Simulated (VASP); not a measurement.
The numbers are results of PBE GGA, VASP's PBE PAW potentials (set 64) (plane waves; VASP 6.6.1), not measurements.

VASP ran on this input.

File POSCAR:
```
Mg2Ge
4.6087810
  0.0000000000   0.7071067165   0.7071067165
  0.7071067165   0.0000000000   0.7071067165
  0.7071067165   0.7071067165   0.0000000000
Mg Ge
2 1
Cartesian
  0.3535533583   0.3535533583   0.3535533583
  1.0606600748   1.0606600748   1.0606600748
  0.0000000000   0.0000000000   0.0000000000
```

File KPOINTS:
```
Automatic mesh
0
Gamma
5 5 5
0 0 0
```

**INCAR**
```
SYSTEM = Mg2Ge
PREC = Accurate
ENCUT = 400
EDIFF = 1E-3
NELM = 100
ALGO = Normal
LREAL = .FALSE.
LASPH = .TRUE.
ISMEAR = 0
SIGMA = 0.05
GGA = PE
LMAXMIX = 4
LWAVE = .FALSE.
LCHARG = .FALSE.
ISIF = 2
```

POTCAR, in this order: Mg Ge_d (PBE.64 set). Program: vasp_std.

The resulting files:

File OSZICAR:
```
       N       E                     dE             d eps       ncg     rms          rms(c)
DAV:   1     0.710006389909E+02    0.71001E+02   -0.82356E+03   265   0.194E+03
DAV:   2    -0.147300069343E-01   -0.71015E+02   -0.68471E+02   265   0.371E+02
DAV:   3    -0.854909240426E+01   -0.85344E+01   -0.83837E+01   320   0.911E+01
DAV:   4    -0.877376250801E+01   -0.22467E+00   -0.22463E+00   290   0.161E+01
DAV:   5    -0.877871141943E+01   -0.49489E-02   -0.49488E-02   353   0.251E+00    0.320E+00
DAV:   6    -0.835338652000E+01    0.42532E+00   -0.61731E-01   310   0.439E+00    0.167E+00
DAV:   7    -0.827008980659E+01    0.83297E-01   -0.30224E-01   305   0.381E+00    0.555E-01
DAV:   8    -0.827124093025E+01   -0.11511E-02   -0.19887E-02   315   0.239E+00    0.126E-01
DAV:   9    -0.827113514067E+01    0.10579E-03   -0.15056E-03   170   0.746E-01
   1 F= -.82711351E+01 E0= -.82711351E+01  d E =-.273187E-10
```

### OUTCAR
```
------------------------ aborting loop because EDIFF is reached ----------------------------------------
  FORCE on cell =-STRESS in cart. coord.  units (eV):
  Direction    XX          YY          ZZ          XY          YZ          ZX
  --------------------------------------------------------------------------------------
  Total       -0.9871572     -0.9871572     -0.9871572     -0.0000000      0.0000000     -0.0000000
  in kB      -22.8482962    -22.8482962    -22.8482962     -0.0000000      0.0000000     -0.0000000
  external PRESSURE =     -22.8482962 kB  Pullay stress =       0.0000000 kB
  volume of cell :       69.22
      direct lattice vectors                 reciprocal lattice vectors
     0.000000000  3.258900000  3.258900000    -0.153426003  0.153426003  0.153426003
     3.258900000  0.000000000  3.258900000     0.153426003 -0.153426003  0.153426003
     3.258900000  3.258900000  0.000000000     0.153426003  0.153426003 -0.153426003
  FREE ENERGIE OF THE ION-ELECTRON SYSTEM (eV)
  ---------------------------------------------------
  free  energy   TOTEN  =        -8.2711351407 eV

  energy  without entropy=       -8.2711351406  energy(sigma->0) =       -8.27113514
```
(Selected blocks of OUTCAR.)

The compound is Mg2Ge in the antifluorite structure. The cell was not relaxed at this level. The run is one of a series of settings (EDIFF = 1E-3 against the base run), some of them coarse on purpose.
